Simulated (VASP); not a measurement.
Computed with PBEsol GGA, VASP's PBE PAW potentials (set 64) (plane waves; VASP).

Input for VASP

File POSCAR:
```
As
1
    3.6803640000    -1.8800000000     0.0000000000
    3.6803640000     1.8800000000     0.0000000000
    2.7200240000     0.0000000000     3.1114220000
As
2
Direct
  0.2270000000   0.2270000000   0.2270000000
  0.7730000000   0.7730000000   0.7730000000
```

**KPOINTS**
```
Automatic mesh
0
Gamma
11 11 11
```

**INCAR**
```
ALGO=Normal
EDIFF=1E-6
EDIFFG=-0.01
ENCUT=520
GGA=PS
IBRION=2
ISIF=3
ISMEAR=1
LASPH=.True.
LCHARG=.False.
LMAXMIX=4
LREAL=.False.
LWAVE=.False.
NELM=100
NSW=60
PREC=Accurate
SIGMA=0.1
SYSTEM=As
```

POTCAR, in this order: As (PBE.64 set). Program: vasp_std.

What VASP printed:

**OSZICAR**
```
       N       E                     dE             d eps       ncg     rms          rms(c)
DAV:   1     0.306891075220E+02    0.30689E+02   -0.43640E+03  2628   0.925E+02
DAV:   2    -0.896488469677E+01   -0.39654E+02   -0.38429E+02  3944   0.125E+02
DAV:   3    -0.102320738320E+02   -0.12672E+01   -0.12641E+01  3040   0.269E+01
DAV:   4    -0.102389851261E+02   -0.69113E-02   -0.69098E-02  3319   0.204E+00
DAV:   5    -0.102390024927E+02   -0.17367E-04   -0.17365E-04  2957   0.909E-02    0.339E+00
DAV:   6    -0.102169809267E+02    0.22022E-01   -0.68485E-03  2906   0.567E-01    0.202E+00
DAV:   7    -0.102050732337E+02    0.11908E-01   -0.14241E-02  2784   0.845E-01    0.678E-02
DAV:   8    -0.102050914273E+02   -0.18194E-04   -0.35717E-04  2704   0.146E-01    0.234E-02
DAV:   9    -0.102051057058E+02   -0.14278E-04   -0.33530E-05  3174   0.436E-02    0.112E-02
DAV:  10    -0.102051051481E+02    0.55764E-06   -0.26593E-06  2346   0.110E-02
   1 F= -.10205105E+02 E0= -.10205088E+02  d E =-.102051E+02
       N       E                     dE             d eps       ncg     rms          rms(c)
DAV:   1    -0.102096413191E+02   -0.45356E-02   -0.26962E-01  2653   0.321E+00    0.137E-01
DAV:   2    -0.102104220052E+02   -0.78069E-03   -0.99501E-03  2846   0.737E-01    0.108E-01
DAV:   3    -0.102102925301E+02    0.12948E-03   -0.16974E-04  3234   0.890E-02    0.443E-02
DAV:   4    -0.102102698754E+02    0.22655E-04   -0.70600E-05  2867   0.552E-02    0.628E-03
DAV:   5    -0.102102694392E+02    0.43620E-06   -0.62281E-06  2705   0.180E-02
   2 F= -.10210269E+02 E0= -.10210292E+02  d E =-.516429E-02
       N       E                     dE             d eps       ncg     rms          rms(c)
DAV:   1    -0.102105058688E+02   -0.23599E-03   -0.26416E-02  2652   0.100E+00    0.427E-02
DAV:   2    -0.102105830241E+02   -0.77155E-04   -0.97566E-04  2860   0.231E-01    0.326E-02
DAV:   3    -0.102105700877E+02    0.12936E-04   -0.15679E-05  3228   0.273E-02    0.134E-02
DAV:   4    -0.102105671960E+02    0.28917E-05   -0.66097E-06  2787   0.170E-02    0.199E-03
DAV:   5    -0.102105671233E+02    0.72662E-07   -0.56706E-07  1331   0.552E-03
   3 F= -.10210567E+02 E0= -.10210603E+02  d E =-.546198E-02
       N       E                     dE             d eps       ncg     rms          rms(c)
DAV:   1    -0.102164045722E+02   -0.58374E-02   -0.16657E-01  2643   0.236E+00    0.199E-01
DAV:   2    -0.102151855014E+02    0.12191E-02   -0.51040E-03  2701   0.529E-01    0.120E-01
DAV:   3    -0.102145076556E+02    0.67785E-03   -0.20745E-03  2778   0.259E-01    0.226E-02
DAV:   4    -0.102145066699E+02    0.98571E-06   -0.50559E-05  2855   0.572E-02    0.171E-02
DAV:   5    -0.102145052444E+02    0.14255E-05   -0.57361E-06  3005   0.164E-02    0.631E-03
DAV:   6    -0.102145050497E+02    0.19470E-06   -0.79644E-07  1339   0.655E-03
   4 F= -.10214505E+02 E0= -.10214574E+02  d E =-.393793E-02
       N       E                     dE             d eps       ncg     rms          rms(c)
DAV:   1    -0.102311387714E+02   -0.16634E-01   -0.99902E-01  2646   0.582E+00    0.492E-01
DAV:   2    -0.102238211697E+02    0.73176E-02   -0.29881E-02  2691   0.129E+00    0.295E-01
DAV:   3    -0.102198116611E+02    0.40095E-02   -0.12249E-02  2804   0.636E-01    0.564E-02
DAV:   4    -0.102198039812E+02    0.76799E-05   -0.30483E-04  2846   0.141E-01    0.431E-02
DAV:   5    -0.102197959271E+02    0.80541E-05   -0.34382E-05  3228   0.405E-02    0.158E-02
DAV:   6    -0.102197957310E+02    0.19615E-06   -0.46799E-06  2661   0.157E-02
   5 F= -.10219796E+02 E0= -.10219873E+02  d E =-.922861E-02
       N       E                     dE             d eps       ncg     rms          rms(c)
DAV:   1    -0.102207476300E+02   -0.95170E-03   -0.66331E-02  2645   0.150E+00    0.127E-01
DAV:   2    -0.102202762996E+02    0.47133E-03   -0.19918E-03  2697   0.335E-01    0.776E-02
DAV:   3    -0.102200092346E+02    0.26706E-03   -0.79306E-04  2818   0.162E-01    0.145E-02
DAV:   4    -0.102200086730E+02    0.56158E-06   -0.17369E-05  2878   0.341E-02    0.108E-02
DAV:   5    -0.102200080516E+02    0.62145E-06   -0.21271E-06  1919   0.102E-02
   6 F= -.10220008E+02 E0= -.10220085E+02  d E =-.944093E-02
       N       E                     dE             d eps       ncg     rms          rms(c)
DAV:   1    -0.102200229414E+02   -0.14268E-04   -0.11854E-03  2645   0.200E-01    0.171E-02
DAV:   2    -0.102200145606E+02    0.83808E-05   -0.34718E-05  2696   0.444E-02    0.104E-02
DAV:   3    -0.102200094572E+02    0.51034E-05   -0.13923E-05  2808   0.214E-02    0.193E-03
DAV:   4    -0.102200094489E+02    0.83238E-08   -0.27187E-07  1359   0.437E-03
   7 F= -.10220009E+02 E0= -.10220086E+02  d E =-.944233E-02
       N       E                     dE             d eps       ncg     rms          rms(c)
DAV:   1    -0.102205399223E+02   -0.53047E-03   -0.10460E-02  2690   0.639E-01    0.511E-02
DAV:   2    -0.102204690228E+02    0.70899E-04   -0.25402E-04  2968   0.113E-01    0.280E-02
DAV:   3    -0.102204399554E+02    0.29067E-04   -0.10200E-04  3355   0.625E-02    0.587E-03
DAV:   4    -0.102204401893E+02   -0.23395E-06   -0.89433E-06  2710   0.230E-02
   8 F= -.10220440E+02 E0= -.10220520E+02  d E =-.430740E-03
       N       E                     dE             d eps       ncg     rms          rms(c)
DAV:   1    -0.102205944021E+02   -0.15445E-03   -0.62736E-03  2691   0.495E-01    0.395E-02
DAV:   2    -0.102205508840E+02    0.43518E-04   -0.15504E-04  2950   0.883E-02    0.216E-02
DAV:   3    -0.102205332693E+02    0.17615E-04   -0.63154E-05  3355   0.492E-02    0.458E-03
DAV:   4    -0.102205334347E+02   -0.16535E-06   -0.55203E-06  2706   0.181E-02
   9 F= -.10220533E+02 E0= -.10220605E+02  d E =-.523986E-03
```

**OUTCAR**
```
------------------------ aborting loop because EDIFF is reached ----------------------------------------
  FORCE on cell =-STRESS in cart. coord.  units (eV):
  Direction    XX          YY          ZZ          XY          YZ          ZX
  --------------------------------------------------------------------------------------
  Total        0.0020928     -0.0058523     -0.0050954      0.0000000      0.0000000      0.0024523
  in kB        0.0802043     -0.2242788     -0.1952723      0.0000000      0.0000000      0.0939786
  external PRESSURE =      -0.1131156 kB  Pullay stress =       0.0000000 kB
  volume of cell :       41.81
      direct lattice vectors                 reciprocal lattice vectors
     3.535200018 -1.894613057 -0.053634413     0.139669508 -0.263906130 -0.116349795
     3.535200018  1.894613057 -0.053634413     0.139669508  0.263906130 -0.116349795
     2.567395399  0.000000000  3.081972369     0.004861232  0.000000000  0.320417958
 POSITION                                       TOTAL-FORCE (eV/Angst)
 -----------------------------------------------------------------------------------
      2.22141      0.00000      0.68564        -0.002545      0.000000     -0.000786
      7.41638      0.00000      2.28907         0.002545      0.000000      0.000786
 -----------------------------------------------------------------------------------
    total drift:                               -0.000000     -0.000000     -0.000000
  FREE ENERGIE OF THE ION-ELECTRON SYSTEM (eV)
  ---------------------------------------------------
  free  energy   TOTEN  =       -10.2205334347 eV

  energy  without entropy=      -10.2207493834  energy(sigma->0) =      -10.22060542

 reached required accuracy - stopping structural energy minimisation
```
(Selected blocks of OUTCAR.)

### CONTCAR
```
As
   1.00000000000000
     3.5352000182805137   -1.8946130566990740   -0.0536344131649127
     3.5352000182805137    1.8946130566990740   -0.0536344131649127
     2.5673953993521534    0.0000000000000000    3.0819723692930823
  As
     2
Direct
     0.2304896471880063    0.2304896471880063    0.2304896471934565
     0.7695103528119936    0.7695103528119936    0.7695103528065436
```

**OUTCAR**
```
 val. band max:        5.5518836609   @ k =   0.4545  -0.0000  -0.0000

 cond. band min:       5.7743136250   @ k =   0.3636   0.1818   0.1818


 Fermi energy:         5.7129472085

 k-point     1 :       0.0000    0.0000    0.0000
  band No.  band energies     occupation
      1      -9.5176      2.00000
      2       0.0409      2.00000
      3       3.2466      2.00000
      4       3.5372      2.00000
      5       3.5372      2.00000
      6       7.7227      0.00000
      7       8.7361      0.00000
      8       8.7361      0.00000
      9      12.0321      0.00000

 k-point     2 :       0.0909    0.0000   -0.0000
  band No.  band energies     occupation
      1      -9.4058      2.00000
      2      -0.4285      2.00000
      3       3.2682      2.00000
      4       3.4836      2.00000
      5       3.6496      2.00000
      6       7.7943      0.00000
      7       8.4763      0.00000
      8       8.5458      0.00000
      9      11.4780      0.00000

 k-point     3 :       0.1818    0.0000    0.0000
  band No.  band energies     occupation
      1      -9.0723      2.00000
      2      -1.5298      2.00000
      3       3.1904      2.00000
      4       3.3549      2.00000
      5       3.9892      2.00000
      6       7.5230     -0.00000
      7       7.9267      0.00000
      8       8.0038      0.00000
      9      11.2222      0.00000

 k-point     4 :       0.2727   -0.0000   -0.0000
  band No.  band energies     occupation
      1      -8.5236      2.00000
      2      -2.8662      2.00000
      3       3.1394      2.00000
      4       3.2149      2.00000
      5       4.3396      2.00000
      6       6.8387     -0.00000
      7       7.1474     -0.00000
      8       7.3464     -0.00000
      9      11.8924      0.00000

 k-point     5 :       0.3636    0.0000   -0.0000
  band No.  band energies     occupation
      1      -7.7772      2.00000
      2      -4.2161      2.00000
      3       3.1107      2.00000
...
```

Energy and stress use the plane-wave basis of the starting cell.

The crystal is As in the A7 structure, a semimetal. The printed "val. band max" and "cond. band min" are only the highest filled and lowest empty levels on this k-mesh, and their difference is no band gap: the sixth band is filled at k = (0.4545, 0, 0), though ten electrons would fill just five bands in an insulator. This run relaxes it. Symmetry was kept, so distortions that lower it aren't found.
